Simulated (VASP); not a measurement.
# ReOs (Re-Os-Os-Re stack, 111 layers) in VASP: further runs

ReOs (Re-Os-Os-Re stack, 111 layers) is run at these levels: PBEsol; tasks: single point.

All numbers are computed with VASP 6.6.1; they aren't measurements. Logs are shortened: lines on timing, memory, paths and dates and some standing lists are left out, and cuts for length are marked.

### Step 1. The cell of the first run

The cell holds a slab with vacuum, 4 atoms: a = 2.697 Å, b = 2.697 Å, c = 37.074 Å, α = 90.00°, β = 90.00°, γ = 120.00°.

### Step 2. Single point, PBEsol

Input file INCAR:

```
PREC     = Accurate       # precision mode
ENCUT    = 520            # plane-wave cutoff, eV
EDIFF    = 1E-6           # SCF threshold, eV
ISMEAR   = 1              # smearing method
SIGMA    = 0.2            # smearing width, eV
LREAL    = F              # projectors in reciprocal space
LASPH    = T              # aspherical terms in the spheres
NELM     = 80             # most SCF steps
ALGO     = Normal         # electronic algorithm
ISIF     = 2              # what is computed and relaxed
LWAVE    = F              # write WAVECAR
LCHARG   = F              # write CHGCAR
LDIPOL   = T            
IDIPOL   = 3            
DIPOL    = 0.5 0.5 0.238
GGA      = PS             # functional
NBANDS   = 23             # bands
```

Input file KPOINTS:

```
regular mesh
0
Gamma
  12 12 1
```

Input file POSCAR:

```
ReOs
1.0
    2.6965097024      0.0000000000      0.0000000000
   -1.3482548512      2.3352459038      0.0000000000
    0.0000000000      0.0000000000     37.0736010072
Re Os
2 2
Direct
    0.0000000000      0.0000000000      0.1498066046
    0.0000000000      0.0000000000      0.3259173477
    0.3333333333      0.6666666667      0.2060127386
    0.6666666667      0.3333333333      0.2697112137
```

Potentials or basis: VASP PAW PBE potentials, release 64 (Re, Os).

Started as:

```sh
cat potpaw_PBE.64/Re/POTCAR potpaw_PBE.64/Os/POTCAR > POTCAR
mpirun -np 1 vasp_std > vasp.out
```

OUTCAR:

```text
PREC = Accurate
   ENCUT = 520
   EDIFF = 1E-6
   ISMEAR = 1
   LREAL = F
   LASPH = T
   NELM = 80
   ISIF = 2
   GGA = PS

 ion  position               nearest neighbor table
   1  0.000  0.000  0.150-   3 2.60   3 2.60   3 2.60
   2  0.000  0.000  0.326-   4 2.60   4 2.60   4 2.60
   3  0.333  0.667  0.206-   1 2.60   1 2.60   1 2.60   4 2.83   4 2.83   4 2.83
   4  0.667  0.333  0.270-   2 2.60   2 2.60   2 2.60   3 2.83   3 2.83   3 2.83

  LATTYP: Found a hexagonal cell.
 ALAT       =     2.6965097024
 C/A-ratio  =    13.7487363662

  Lattice vectors:

 A1 = (   2.6965097024,   0.0000000000,   0.0000000000)
 A2 = (  -1.3482548512,   2.3352459038,   0.0000000000)
 A3 = (   0.0000000000,   0.0000000000,  37.0736010072)

Analysis of symmetry for initial positions (statically):
=====================================================================
 Subroutine PRICEL returns:
 Original cell was already a primitive cell.

 Routine SETGRP: Setting up the symmetry group for a
 hexagonal supercell.

 Subroutine GETGRP returns: Found 12 space group operations
 (whereof  6 operations were pure point group operations)
 out of a pool of 24 trial point group operations.

The static configuration has the point symmetry C_3v.
 The point group associated with its full space group is D_3d.

Analysis of symmetry for dynamics (positions and initial velocities):
=====================================================================
 Subroutine PRICEL returns:
 Original cell was already a primitive cell.

 Routine SETGRP: Setting up the symmetry group for a
 hexagonal supercell.

 Subroutine GETGRP returns: Found 12 space group operations
 (whereof  6 operations were pure point group operations)
 out of a pool of 24 trial point group operations.

The dynamic configuration has the point symmetry C_3v.
 The point group associated with its full space group is D_3d.

 Subroutine INISYM returns: Found 12 space group operations
 (whereof  6 operations are pure point group operations),
 and found     1 'primitive' translations

----------------------------------------------------------------------------------------

                                     Primitive cell

  volume of cell :     233.4530

  direct lattice vectors                    reciprocal lattice vectors
     2.696509702  0.000000000  0.000000000     0.370849769  0.214110214  0.000000000
    -1.348254851  2.335245904  0.000000000     0.000000000  0.428220428  0.000000000
     0.000000000  0.000000000 37.073601007     0.000000000  0.000000000  0.026973371

  length of vectors
     2.696509702  2.696509702 37.073601007     0.428220428  0.428220428  0.026973371

  position of ions in fractional coordinates (direct lattice)
     0.000000000  0.000000000  0.149806605
     0.000000000  0.000000000  0.325917348
     0.333333333  0.666666667  0.206012739
     0.666666667  0.333333333  0.269711214

  ion indices of the primitive-cell ions
   primitive index   ion index
                 1           1
                 2           2
                 3           3
                 4           4

----------------------------------------------------------------------------------------

 KPOINTS: regular mesh

Automatic generation of k-mesh.
 Grid dimensions read from file:
 generate k-points for:   12   12    1

 Generating k-lattice:

  Cartesian coordinates                     Fractional coordinates (reciprocal lattice)
     0.030904147  0.017842518  0.000000000     0.083333333 -0.000000000  0.000000000
     0.000000000  0.035685036  0.000000000     0.000000000  0.083333333  0.000000000
     0.000000000  0.000000000  0.026973371     0.000000000  0.000000000  1.000000000

  Length of vectors
     0.035685036  0.035685036  0.026973371

  Shift w.r.t. Gamma in fractional coordinates (k-lattice)
     0.000000000  0.000000000  0.000000000

 Subroutine IBZKPT returns following result:
 ===========================================

 Found     19 irreducible k-points:

 Following reciprocal coordinates:
            Coordinates               Weight
  0.000000  0.000000  0.000000      1.000000
  0.083333  0.000000  0.000000      6.000000
  0.166667  0.000000  0.000000      6.000000
  0.250000  0.000000  0.000000      6.000000
  0.333333  0.000000  0.000000      6.000000
  0.416667  0.000000  0.000000      6.000000
[... 11 lines left out ...]
  0.333333  0.250000  0.000000     12.000000
  0.333333  0.333333  0.000000      2.000000
   k-points           NKPTS =     19   k-points in BZ     NKDIM =     19   number of bands    NBANDS=     23
   number of dos      NEDOS =    301   number of ions     NIONS =      4
   total plane-waves  NPLWV = 112000
   dimension x,y,z NGX =    20 NGY =   20 NGZ =  280
   dimension x,y,z NGXF=    40 NGYF=   40 NGZF=  560
   ions per type =               2   2
   NGX,Y,Z   is equivalent  to a cutoff of  12.33, 12.33, 12.56 a.u.
   NGXF,Y,Z  is equivalent  to a cutoff of  24.66, 24.66, 25.11 a.u.
 SYSTEM =  unknown system
   PREC   = accura    normal or accurate (medium, high low for compatibility)
   ISTART =      0    job   : 0-new  1-cont  2-samecut
   ICHARG =      2    charge: 1-file 2-atom 10-const
   ISPIN  =      1    spin polarized calculation?
   LNONCOLLINEAR =      F non collinear calculations
   LSORBIT =      F    spin-orbit coupling
   LASPH  =      T    aspherical Exc in radial PAW
   ENCUT  =  520.0 eV  38.22 Ry    6.18 a.u.   5.01  5.01 68.93*2*pi/ulx,y,z
   NELM   =     80;   NELMIN=  2; NELMDL= -5     # of ELM steps
   EDIFF  = 0.1E-05   stopping-criterion for ELM
   LREAL  =      F    real-space projection
   EDIFFG = 0.1E-04   stopping-criterion for IOM
   NSW    =      0    number of steps for IOM
   IBRION =     -1    ionic relax: 0-MD 1-quasi-New 2-CG
   NFREE  =      0    steps in history (QN), initial steepest desc. (CG)
   ISIF   =      2    stress and relaxation
   ISYM   =      2    0-nonsym 1-usesym 2-fastsym
   POTIM  = 0.5000    time-step for ionic-motion
   TEBEG  =    0.0;   TEEND  =   0.0 temperature during run
   PSTRESS=    0.0 pullay stress
   NELECT =      30.0000    total number of electrons
   NUPDOWN=      -1.0000    fix difference up-down
   EMIN   =  10.00;   EMAX   =-10.00  energy-range for DOS
   EFERMI =   0.00;   METHOD = LEGACY
   ISMEAR =     1;   SIGMA  =   0.20  broadening in eV -4-tet -1-fermi 0-gaus
   EFERMI_NEDOS =   21; number of points for ismear=-14 and -15
   IALGO  =     38    algorithm
   IMIX   =      4    mixing-type and parameters
     AMIX     =   0.40;   BMIX     =  1.00
     AMIX_MAG =   1.60;   BMIX_MAG =  1.00
  volume/ion in A,a.u.               =      58.36       393.85
  Fermi-wavevector in a.u.,A,eV,Ry     =   0.826131  1.561161  9.285868  0.682492
  Thomas-Fermi vector in A             =   1.938109
   LORBIT       =      0    0 simple, 1 ext, 2 COOP (PROOUT), +10 PAW based schemes
   GGA     = PS    functional components
   LHFCALC =     F    Hartree Fock is set to
   AEXX    =    0.0000 exact exchange contribution
   IVDW    =     0    specifies the selected vdW correction
   LEPSILON=     F    determine dielectric tensor
   LRPA    =     F    only Hartree local field effects (RPA)
 non-spin polarized calculation
 Methfessel and Paxton  Order N= 1 SIGMA  =   0.20
  energy-cutoff  :      520.00
  volume of cell :      233.45
 maximum number of plane-waves:      6369
 NGX is ok and might be reduce to    20
   NGX =  9   NGY =  9   NGZ =137

 number of electron      30.0000002 magnetization

 dipolmoment           0.000000      0.000000     -0.000003 electrons x Angstroem

 Free energy of the ion-electron system (eV)
  ---------------------------------------------------
  ext. energy  EPLUGINS =         0.00000000
  ---------------------------------------------------
  free energy    TOTEN  =       -48.61868499 eV

  energy without entropy =      -48.61696372  energy(sigma->0) =      -48.61811123

 E-fermi :  -1.7664     XC(G=0):  -4.0047

 val. band max:       -1.7893303999   @ k =   0.2500   0.0833   0.0000
 cond. band min:      -1.7631449631   @ k =   0.4167   0.0833   0.0000
 fundamental gap:      0.0261854369
 Fermi energy:        -1.7664258611

 k-point     1 :       0.0000    0.0000    0.0000
  band No.  band energies     occupation
      1     -12.1748      2.00000
      2     -10.8146      2.00000
      3      -9.4187      2.00000
      4      -9.3900      2.00000
      5      -5.5383      2.00000
      6      -4.8622      2.00000
[... 15 lines left out ...]
     22       0.5318     -0.00000
     23       0.5318     -0.00000

 k-point     2 :       0.0833    0.0000    0.0000
  band No.  band energies     occupation
      1     -11.8864      2.00000
      2     -10.5255      2.00000
      3      -9.1246      2.00000
      4      -9.0824      2.00000
      5      -5.7550      2.00000
      6      -5.1600      2.00000
[... 15 lines left out ...]
     22       0.5400     -0.00000
     23       0.9553     -0.00000

 k-point     3 :       0.1667    0.0000    0.0000
  band No.  band energies     occupation
      1     -11.0957      2.00000
      2      -9.7728      2.00000
      3      -8.4015      2.00000
      4      -8.2756      2.00000
      5      -6.3701      2.00000
      6      -5.7563      2.00000
[... 15 lines left out ...]
     22       0.5431     -0.00000
     23       1.1401     -0.00000
[... 365 lines left out ...]
 k-point    18 :       0.3333    0.2500    0.0000
  band No.  band energies     occupation
      1      -7.9732      2.00000
      2      -7.6828      2.00000
      3      -7.3232      2.00000
      4      -7.0566      2.00000
      5      -6.7349      2.00000
      6      -6.4300      2.00000
[... 15 lines left out ...]
     22       5.3225      0.00000
     23       5.5946      0.00000

 k-point    19 :       0.3333    0.3333    0.0000
  band No.  band energies     occupation
      1      -7.5331      2.00000
      2      -7.5331      2.00000
      3      -7.1862      2.00000
      4      -6.8211      2.00000
      5      -6.8211      2.00000
      6      -6.4248      2.00000
[... 15 lines left out ...]
     22       5.0999      0.00000
     23       5.2343      0.00000

------------------------ aborting loop because EDIFF is reached ----------------------------------------

 vacuum level on the upper side and lower side of the slab       (xc-potential included)        -0.237        -0.239

  FORCE on cell =-STRESS in cart. coord.  units (eV):
  Direction    XX          YY          ZZ          XY          YZ          ZX
  --------------------------------------------------------------------------------------
  -------------------------------------------------------------------------------------
  Total        0.0700408      0.0700408      0.0226957     -0.0000000     -0.0000000      0.0000000
  in kB        0.4806870      0.4806870      0.1557597     -0.0000000     -0.0000000      0.0000000
  external PRESSURE =       0.3723779 kB  Pullay stress =       0.0000000 kB

 VOLUME and BASIS-vectors are now :
 -----------------------------------------------------------------------------
  energy-cutoff  :      520.00
  volume of cell :      233.45
      direct lattice vectors                 reciprocal lattice vectors
     2.696509702  0.000000000  0.000000000     0.370849769  0.214110214  0.000000000
    -1.348254851  2.335245904  0.000000000     0.000000000  0.428220428  0.000000000
     0.000000000  0.000000000 37.073601007     0.000000000  0.000000000  0.026973371

 POSITION                                       TOTAL-FORCE (eV/Angst)
 -----------------------------------------------------------------------------------
      0.00000      0.00000      5.55387         0.000000     -0.000000      0.003976
      0.00000      0.00000     12.08293        -0.000000      0.000000     -0.003976
     -0.00000      1.55683      7.63763        -0.000000     -0.000000     -0.041259
      1.34825      0.77842      9.99917         0.000000      0.000000      0.041259
 -----------------------------------------------------------------------------------
    total drift:                               -0.000000      0.000000     -0.000078

  FREE ENERGIE OF THE ION-ELECTRON SYSTEM (eV)
  ---------------------------------------------------
  free  energy   TOTEN  =       -48.6186849868 eV

  energy  without entropy=      -48.6169637209  energy(sigma->0) =      -48.61811123

 vacuum level on the upper side and lower side of the slab         3.324         3.323
```

Wall time 2.2 min (1 thread of Intel Xeon Platinum 8559C (Emerald Rapids), shared host); peak memory 0.37 GiB.

Results:

```
Free energy            : -48.6187 eV
Largest force          : 0.041 eV/Å
Band gap on the k mesh : zero (band 15 reaches -0.29 eV, above the bottom of band 16 at -2.93 eV)
```

Forces on the atoms (eV/Å):
```
Re   0.000  0.000  0.004
Re   0.000  0.000 -0.004
Os   0.000  0.000 -0.041
Os   0.000  0.000  0.041
```

Levels at points of the mesh, in eV from the Fermi level:
| k point | band 12 | band 13 | band 14 | band 15 | band 16 | band 17 |
| --- | --- | --- | --- | --- | --- | --- |
| (0.00, 0.00, 0.00) | -2.05 | -2.05 | -1.82 | -1.82 | -0.73 | 0.20 |
| (0.50, 0.00, 0.00) | -1.26 | 0.63 | 0.80 | 1.48 | 2.39 | 2.52 |

Caveat: the PAW data sets were made with another functional, which shifts forces and pressure a little; spin-orbit coupling is left out, which moves the levels of the heavy elements.

### Step 3. Single point, PBEsol

Input file INCAR:

```
SYSTEM = ReOs
  PREC = Accurate
  ENCUT = 520
  EDIFF = 1E-6
  ISMEAR = 1
  SIGMA = 0.2
  LREAL = .FALSE.
  LASPH = .TRUE.
  NELM = 100
  ALGO = Normal
  ISIF = 2
  LWAVE = .FALSE.
  LCHARG = .FALSE.
  LDIPOL = .TRUE.
  IDIPOL = 3
  DIPOL = 0.5 0.5 0.238
  GGA = PS
  NBANDS = 23
```

Input file KPOINTS:

```
regular mesh
0
G
  12 12 1
  0 0 0
```

Input file POSCAR:

```
ReOs
1.0
    2.6962868999      0.0000000000      0.0000000000
   -1.3481434500      2.3350529512      0.0000000000
    0.0000000000      0.0000000000     37.0736010072
Re Os
2 2
Direct
    0.0000000000      0.0000000000      0.1498005663
    0.0000000000      0.0000000000      0.3259233860
    0.3333333333      0.6666666667      0.2060408702
    0.6666666667      0.3333333333      0.2696830821
```

Potentials or basis: VASP PAW PBE potentials, release 64 (Re, Os).

Started as:

```sh
cat potpaw_PBE.64/Re/POTCAR potpaw_PBE.64/Os/POTCAR > POTCAR
mpirun -np 1 vasp_std > vasp.out
```

OUTCAR:

```text
SYSTEM = ReOs
   PREC = Accurate
   ENCUT = 520
   EDIFF = 1E-6
   ISMEAR = 1
   LREAL = .FALSE.
   LASPH = .TRUE.
   NELM = 100
   ISIF = 2
   GGA = PS

 ion  position               nearest neighbor table
   1  0.000  0.000  0.150-   3 2.60   3 2.60   3 2.60
   2  0.000  0.000  0.326-   4 2.60   4 2.60   4 2.60
   3  0.333  0.667  0.206-   1 2.60   1 2.60   1 2.60   4 2.83   4 2.83   4 2.83
   4  0.667  0.333  0.270-   2 2.60   2 2.60   2 2.60   3 2.83   3 2.83   3 2.83

  LATTYP: Found a hexagonal cell.
 ALAT       =     2.6962868999
[... 693 lines left out ...]
  -------------------------------------------------------------------------------------
  Total        0.0874229      0.0874229     -0.0097901     -0.0000000      0.0000000      0.0000000
  in kB        0.6000785      0.6000785     -0.0671999     -0.0000000      0.0000000      0.0000000
  external PRESSURE =       0.3776523 kB  Pullay stress =       0.0000000 kB

 VOLUME and BASIS-vectors are now :
 -----------------------------------------------------------------------------
  energy-cutoff  :      520.00
  volume of cell :      233.41
      direct lattice vectors                 reciprocal lattice vectors
     2.696286900  0.000000000  0.000000000     0.370880413  0.214127907  0.000000000
    -1.348143450  2.335052951  0.000000000     0.000000000  0.428255813  0.000000000
     0.000000000  0.000000000 37.073601007     0.000000000  0.000000000  0.026973371

 POSITION                                       TOTAL-FORCE (eV/Angst)
 -----------------------------------------------------------------------------------
      0.00000      0.00000      5.55365        -0.000000      0.000000      0.018301
      0.00000      0.00000     12.08315         0.000000     -0.000000     -0.018301
     -0.00000      1.55670      7.63868        -0.000000     -0.000000     -0.065262
      1.34814      0.77835      9.99812         0.000000      0.000000      0.065262
 -----------------------------------------------------------------------------------
    total drift:                               -0.000000      0.000000     -0.000010

  FREE ENERGIE OF THE ION-ELECTRON SYSTEM (eV)
  ---------------------------------------------------
  free  energy   TOTEN  =       -48.6185589591 eV

  energy  without entropy=      -48.6169701480  energy(sigma->0) =      -48.61802936

 vacuum level on the upper side and lower side of the slab         3.470         3.470
```

stdout:

```text
POSCAR found type information on POSCAR ReOs
 POSCAR found :  2 types and       4 ions
 scaLAPACK will be used
 -----------------------------------------------------------------------------
|                                                                             |
|                                                                             |
|     You enforced a specific xc type in the INCAR file but a different       |
|     I HOPE YOU KNOW WHAT YOU ARE DOING!                                     |
|                                                                             |
 -----------------------------------------------------------------------------

 LDA part: xc-table for (Slater+PW92), standard interpolation
 POSCAR, INCAR and KPOINTS ok, starting setup
 FFT: planning ... GRIDC
 FFT: planning ... GRID_SOFT
 FFT: planning ... GRID
 WAVECAR not read
 entering main loop
```

It took 2 min on 1 thread of Intel Xeon Platinum 8559C (Emerald Rapids), shared host; peak memory 0.36 GiB.

Results:

* Free energy: -48.6186 eV
* Largest force: 0.065 eV/Å
* Band gap on the k mesh: zero (band 15 reaches -0.29 eV, above the bottom of band 16 at -2.93 eV)

Forces in eV/Å, atoms in the order of the input:
```
Re   0.000  0.000  0.018
Re   0.000  0.000 -0.018
Os   0.000  0.000 -0.065
Os   0.000  0.000  0.065
```

Caveat: the PAW data sets were made with another functional, which shifts forces and pressure a little; spin-orbit coupling is left out, which moves the levels of the heavy elements.
